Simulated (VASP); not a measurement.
These are PBE GGA with D3 dispersion (Becke-Johnson damping), VASP's PBE PAW potentials (set 64) (plane waves; VASP 6.6.1) values and carry that method's errors.

A VASP calculation is set up with these files.

INCAR:
```
# general
SYSTEM  = HfS2 monolayer
PREC    = Accurate
ENCUT   = 400
LREAL   = F   # projection in real space or not
LASPH   = T
ISYM    = 0

# electronic loop
EDIFF   = 1E-6
NELM    = 100   # most electronic steps
ALGO    = Normal
LMAXMIX = 6

# smearing
ISMEAR  = 0   # Gaussian
SIGMA   = 0.05

# functional
GGA     = PE
IVDW    = 12   # D3, Becke-Johnson

# ions
ISIF    = 2   # forces and stress, cell fixed

# output
LWAVE   = F
LCHARG  = F
LORBIT  = 11
LVHAR   = T

# other
LDIPOL  = T
IDIPOL  = 3
DIPOL   = 0.5 0.5 0.5
```

File KPOINTS:
```
K-points
0
Gamma
12 12 1
0 0 0
```

KPOINTS_OPT:
```
k-points along high-symmetry lines
15
Line-mode
Reciprocal
  0.000000   0.000000   0.000000 ! GAMMA
  0.500000   0.000000   0.000000 ! M

  0.500000   0.000000   0.000000 ! M
  0.333333   0.333333   0.000000 ! K

  0.333333   0.333333   0.000000 ! K
  0.000000   0.000000   0.000000 ! GAMMA
```

### POSCAR
```
HfS2 monolayer
1
    3.6160923954     0.0000000000     0.0000000000
   -1.8080461977     3.1316276771     0.0000000000
    0.0000000000     0.0000000000    19.0708521307
S Hf
2 1
Direct
  0.6666670000   0.3333330000   0.4238775655
  0.3333330000   0.6666670000   0.5761224345
  1.0000000000   1.0000000000   0.5000000000
```

POTCAR, in this order: S Hf_pv (PBE.64 set). Program: vasp_std.

What VASP printed:

### OSZICAR
```
       N       E                     dE             d eps       ncg     rms          rms(c)
DAV:   1     0.961781401056E+02    0.96178E+02   -0.90004E+03  2820   0.904E+02
DAV:   2    -0.141033156375E+02   -0.11028E+03   -0.10845E+03  2895   0.187E+02
DAV:   3    -0.245848682421E+02   -0.10482E+02   -0.10454E+02  3088   0.582E+01
DAV:   4    -0.247508265538E+02   -0.16596E+00   -0.16571E+00  3143   0.877E+00
DAV:   5    -0.247558151423E+02   -0.49886E-02   -0.49871E-02  3103   0.141E+00    0.499E+01
DAV:   6    -0.230317326280E+02    0.17241E+01   -0.56961E+00  2808   0.120E+01    0.373E+01
DAV:   7    -0.230522015067E+02   -0.20469E-01   -0.25075E+00  2948   0.984E+00    0.815E+00
DAV:   8    -0.229196025692E+02    0.13260E+00   -0.60080E-01  2612   0.484E+00    0.250E+00
DAV:   9    -0.229187002479E+02    0.90232E-03   -0.56579E-02  3447   0.151E+00    0.900E-01
DAV:  10    -0.229181693234E+02    0.53092E-03   -0.57746E-03  2985   0.412E-01    0.266E-01
DAV:  11    -0.229178229142E+02    0.34641E-03   -0.12172E-03  3143   0.186E-01    0.239E-01
DAV:  12    -0.229177929207E+02    0.29994E-04   -0.12386E-04  3048   0.621E-02    0.172E-01
DAV:  13    -0.229178912853E+02   -0.98365E-04   -0.10074E-04  2985   0.543E-02    0.472E-02
DAV:  14    -0.229180896190E+02   -0.19833E-03   -0.98450E-05  2801   0.424E-02    0.396E-02
DAV:  15    -0.229181774084E+02   -0.87789E-04   -0.93030E-06  2878   0.144E-02    0.338E-02
DAV:  16    -0.229182127141E+02   -0.35306E-04   -0.27669E-06  2694   0.615E-03    0.196E-02
DAV:  17    -0.229182400514E+02   -0.27337E-04   -0.55646E-06  2602   0.879E-03    0.852E-03
DAV:  18    -0.229182614009E+02   -0.21350E-04   -0.84250E-07  2223   0.363E-03    0.415E-03
DAV:  19    -0.229182790275E+02   -0.17627E-04   -0.86740E-07  2174   0.294E-03    0.594E-03
DAV:  20    -0.229182876067E+02   -0.85793E-05   -0.34815E-07  2384   0.199E-03    0.628E-04
DAV:  21    -0.229182911856E+02   -0.35789E-05   -0.11168E-07  2356   0.114E-03    0.107E-03
DAV:  22    -0.229182931522E+02   -0.19666E-05   -0.81580E-08  2244   0.805E-04    0.881E-04
DAV:  23    -0.229182933878E+02   -0.23558E-06   -0.62291E-09  1943   0.284E-04
   1 F= -.23606152E+02 E0= -.23606152E+02  d E =-.218119E-17
       N       E                     dE             ncg
```

### OUTCAR
```
------------------------ aborting loop because EDIFF is reached ----------------------------------------
 Edisp (eV)   -0.68786
  FORCE on cell =-STRESS in cart. coord.  units (eV):
  Direction    XX          YY          ZZ          XY          YZ          ZX
  --------------------------------------------------------------------------------------
  Total      -0.13205    -0.13206    -0.04911    -0.00001    -0.00002     0.00004
  in kB      -0.97963    -0.97970    -0.36432    -0.00009    -0.00016     0.00030
  external pressure =       -0.77 kB  Pullay stress =        0.00 kB
  volume of cell :      215.96
      direct lattice vectors                 reciprocal lattice vectors
     3.616092395  0.000000000  0.000000000     0.276541606  0.159661381  0.000000000
    -1.808046198  3.131627677  0.000000000     0.000000000  0.319322762  0.000000000
     0.000000000  0.000000000 19.070852131     0.000000000  0.000000000  0.052436042
  FREE ENERGIE OF THE ION-ELECTRON SYSTEM (eV)
  ---------------------------------------------------
  free  energy   TOTEN  =       -23.6061524912 eV

  energy  without entropy=      -23.6061524912  energy(sigma->0) =      -23.60615249

 total charge

# of ion       s       p       d       tot
------------------------------------------
    1        1.342   2.430   0.000   3.772
    2        1.342   2.430   0.000   3.772
    3        0.312   6.529   1.436   8.277
--------------------------------------------------
tot          2.995  11.389   1.436  15.820
```
(Selected blocks of OUTCAR.)

The cell holds a wide vacuum, so values per volume refer to the whole cell.

The cell is a sheet with vacuum, built from a generated structure.
